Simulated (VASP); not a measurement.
Elastic constants (GPa) of a crystal from r2SCAN meta-GGA, VASP's PBE PAW potentials (set 64) (VASP):

```json
[
 {"": "xx", "xx": "3.8", "yy": "3.4", "zz": "3.4", "yz": "0.0", "xz": "0.0", "xy": "0.0"},
 {"": "yy", "xx": "3.4", "yy": "3.8", "zz": "3.4", "yz": "0.0", "xz": "0.0", "xy": "0.0"},
 {"": "zz", "xx": "3.4", "yy": "3.4", "zz": "3.8", "yz": "0.0", "xz": "0.0", "xy": "0.0"},
 {"": "yz", "xx": "0.0", "yy": "0.0", "zz": "0.0", "yz": "3.2", "xz": "0.0", "xy": "0.0"},
 {"": "xz", "xx": "0.0", "yy": "0.0", "zz": "0.0", "yz": "0.0", "xz": "3.2", "xy": "0.0"},
 {"": "xy", "xx": "0.0", "yy": "0.0", "zz": "0.0", "yz": "0.0", "xz": "0.0", "xy": "3.2"}
]
```

These are finite-difference values for a metal from a single 9×9×9 k-mesh with 0.1 eV smearing, not checked for convergence. The small difference C11 − C12 is the least certain part, and the Reuss shear modulus and the anisotropy depend strongly on it.

Task: Work out the Voigt, Reuss and Hill moduli, Young's modulus and Poisson's ratio.

Result: All eigenvalues are positive (smallest 0.4 GPa), so the crystal is elastically stable (against small uniform strains) with these constants, though the smallest eigenvalue is the uncertain C11 − C12. K_V = (C11+C22+C33+2(C12+C13+C23))/9 = (11.4 + 2×10.2)/9 = 3.5 GPa; G_V = (11.4 − 10.2 + 3×9.6)/15 = 2.0 GPa. From the compliances, K_R = 3.5 GPa and G_R = 0.5 GPa. Hill: K = 3.5 GPa, G = 1.2 GPa, E = 9KG/(3K+G) = 3.3 GPa, ν = (3K−2G)/(2(3K+G)) = 0.344. K/G = 2.88, above Pugh's 1.75; universal anisotropy A^U = 16.87.

Task: With a density of 0.85 g/cm³, what are the mean sound speeds?

Result: v_l = √((K+4G/3)/ρ) = 2.46 km/s and v_t = √(G/ρ) = 1.20 km/s. The crystal is K (bcc), cubic.

The crystal is elemental K in the bcc structure. It was relaxed first.
